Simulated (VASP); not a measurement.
A 63-atom supercell of CdTe (zinc blende) holds I on the Te site with a neighbouring Cd vacancy in charge state -1. It is relaxed twice, with the total moment held at 0 and at 2 μB. These are PBE GGA, VASP's PBE PAW potentials (set 64) (plane waves; VASP 6.6.1) values and carry that method's errors. Numerical set-up: PREC = Normal, LREAL = Auto, ISYM = 0, NELECT = 566.0, EDIFF = 1E-5, 400 eV cut-off, 1×1×1 Γ-centred mesh, Gaussian smearing of 0.050 eV, potentials Cd Te I.

The cell is charged, with a uniform compensating background. The supercell is sampled at Γ alone, which is coarse: total energies, pressure and levels can be off, energies of defects by several tenths of an eV.

Task: Which spin state lies lower, and by how much?

Result: The state with 0 μB lies lower, by 0.57 eV. It is a closed shell, with 0.59 eV between its highest filled and lowest empty levels. The 2 μB state lifts an electron across this gap, and its moment is spread over the whole cell. The difference thus mostly reflects the gap, which PBE makes too small, and not a local spin on the defect.

The cell is a supercell with a defect, built from CdTe (zinc blende).
